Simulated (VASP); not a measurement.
Crystal: AlIn3N4.

```
CELL_PARAMETERS angstrom
-3.45115 0.00000 0.00000
0.00000 5.97757 0.00000
1.72558 -2.98879 -5.53422
ATOMIC_POSITIONS crystal
In 0.75036 0.41702 0.50071
In 0.25036 0.91702 0.50071
In 0.00036 0.33369 0.00071
Al 0.50036 0.83369 0.00071
N 0.55964 0.22631 0.11929
N 0.05964 0.72631 0.11929
N 0.80964 0.14298 0.61929
N 0.30964 0.64298 0.61929
```

The cell comes from a database or a generator and needn't be the stable form of this composition.

| Property | Result |
| --- | --- |
| Program | VASP 6.6.1 |
| Task | relaxation of cell and atoms |
| Functional | PBEsol |
| Potentials or basis | VASP PAW PBE potentials, release 64 (In_d, Al, N) |
| Cutoff | 600 eV |
| k mesh | 3 × 2 × 3 |
| Occupations | gaussian, width 0.02 eV |
| Spin | no spin polarisation |

At the start: pressure 1.2 GPa; volume 14.27 Å³/atom.

Task: How do energy, volume and symmetry change on relaxing?

Result: Over 29 steps the energy falls by 101.6 meV/atom and the volume is 14.10 Å³/atom (-1.2 %); space group Cm (No. 8, to 0.05 Å).

Step by step:
```
step  energy change (eV)  largest force (eV/Å)  pressure (GPa)  volume (Å³)
   1              0.0000                2.9921            1.19       114.17
   2             -0.6815                0.8541           -3.28       115.93
   3             -0.7166                0.6057           -4.03       116.43
   4             -0.7512                0.6121            3.58       110.38
   5             -0.7826                0.5061            0.26       112.78
   6             -0.7963                0.1695            0.00       112.83
   7             -0.7964                0.1773           -0.02       112.84
   8             -0.8024                0.1349            0.02       112.82
   9             -0.8062                0.2049            0.06       112.80
  10             -0.8099                0.1129            0.00       112.85
  11             -0.8107                0.0829           -0.05       112.88
  12             -0.8119                0.0439           -0.02       112.84
  13             -0.8124                0.0579            0.03       112.79
  14             -0.8128                0.0405            0.01       112.81
  15             -0.8129                0.0356           -0.02       112.83
  16             -0.8129                0.0361           -0.01       112.83
  17             -0.8130                0.0146            0.00       112.82
  18             -0.8130                0.0165            0.00       112.82
  19             -0.8130                0.0139           -0.01       112.82
  20             -0.8130                0.0151            0.00       112.82
  21             -0.8131                0.0106            0.00       112.82
  22             -0.8131                0.0118            0.01       112.81
  23             -0.8131                0.0109           -0.03       112.84
  24             -0.8131                0.0086           -0.01       112.83
  25             -0.8131                0.0079           -0.01       112.83
  26             -0.8131                0.0071           -0.01       112.83
  27             -0.8131                0.0076           -0.01       112.83
  28             -0.8131                0.0073           -0.01       112.83
  29             -0.8131                0.0030            0.03       112.80
```

Final structure:
```yaml
crystal:
  lattice:
    - [-3.43525, 0.00000, 0.00000]
    - [0.00000, 5.92079, 0.01625]
    - [1.71763, -2.97556, -5.55427]
  atoms:
    - { symbol: In, position: [0.75588, 0.42413, 0.51176] }
    - { symbol: In, position: [0.24257, 0.90755, 0.48514] }
    - { symbol: In, position: [0.00020, 0.32881, 0.00040] }
    - { symbol: Al, position: [0.49866, 0.83643, 0.99733] }
    - { symbol: N, position: [0.56073, 0.20132, 0.12147] }
    - { symbol: N, position: [0.04582, 0.73893, 0.09164] }
    - { symbol: N, position: [0.80956, 0.13799, 0.61913] }
    - { symbol: N, position: [0.32656, 0.66484, 0.65312] }
```

Caveat: the k mesh is coarse (spacing up to 0.64 Å⁻¹), so the values aren't converged; the PAW data sets were made with another functional, which shifts forces and pressure a little.

Run time: the PBEsol cell relaxation behind this (8 atoms in its input) took 3.8 min of wall time on 2 MPI ranks of Intel Xeon 6975P-C (Granite Rapids). The command was `mpirun -np 2 vasp_std > vasp.out`. The host was shared, so the time is rough.
